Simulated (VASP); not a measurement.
VASP runs on ReNCl4 (space group I4) share one base input (PBEsol GGA, plane waves, VASP's PBE PAW potentials (set 64)) and change the settings named in each case.

INCAR:
```
# general
SYSTEM =ReNCl4
PREC   =Accurate
ENCUT  =400
LREAL  =.FALSE.
LASPH  =.TRUE.   # aspherical one-centre terms

# electronic loop
EDIFF  =1E-6
NELM   =100
ALGO   =Normal   # blocked Davidson
LMAXMIX=6   # l cut-off of mixed one-centre charges

# smearing
ISMEAR =0   # Gaussian
SIGMA  =0.01   # width (eV)

# functional
GGA    =PS

# ions
ISIF   =2   # forces and stress, cell fixed

# output
LWAVE  =.FALSE.
LCHARG =.FALSE.
```

**POSCAR**
```
ReNCl4
4.3640370
 -1.0000000000   1.0000000000   0.4664444871
  1.0000000000  -1.0000000000   0.4664444871
  1.0000000000   1.0000000000  -0.4664444871
Re N Cl
1 1 4
Cart
  0.0000000000  -0.0000000000   0.0134522590
 -0.0000000000   0.0000000000   0.3975786230
  0.8645200000  -0.5000800000   0.3998548721
  0.5000800000   0.8645200000   0.3998548721
  1.1354800000   0.5000800000   0.3998548721
 -0.5000800000   1.1354800000   0.3998548721
```

### KPOINTS
```
Regular mesh
0
Gamma
5 5 5
0 0 0
```

POTCAR, in this order: Re N Cl (PBE.64 set). Program: vasp_std.

```json
[
 {"change": "base run", "E(σ→0) (eV/atom)": "-5.3734", "pressure (GPa)": "-0.69", "largest force (eV/Å)": "0.744", "gap on the mesh (eV)": "1.09"},
 {"change": "GGA removed, POTCAR Re N Cl (LDA.64 set)", "E(σ→0) (eV/atom)": "-5.6494", "pressure (GPa)": "-2.62", "largest force (eV/Å)": "0.510", "gap on the mesh (eV)": "1.03"},
 {"change": "GGA_COMPAT = .FALSE., LNONCOLLINEAR = .TRUE., LSORBIT = .TRUE., MAGMOM = 0.0 0.0 0.0 0.0 0.0 0.0 0.0 0.0 0.0 0.0 0.0 0.0 0.0 0.0 0.0 0.0 0.0 0.0, program vasp_ncl", "E(σ→0) (eV/atom)": "-5.4155", "pressure (GPa)": "-0.69", "largest force (eV/Å)": "0.787", "gap on the mesh (eV)": "1.06"},
 {"change": "KPOINTS 2×2×2 Γ-centred mesh", "E(σ→0) (eV/atom)": "-5.3332", "pressure (GPa)": "-0.57", "largest force (eV/Å)": "0.343", "gap on the mesh (eV)": "1.12"}
]
```
 Energies of different potentials or functionals have different zeros. At this cut-off the stress carries a Pulay error, which pulls relaxed volumes low.

The structure comes from a computed database's ReNCl4 entry (I4); how it stands against other phases isn't given here. The cell was not relaxed at this level, forces remain on its atoms, and it may have been scaled.
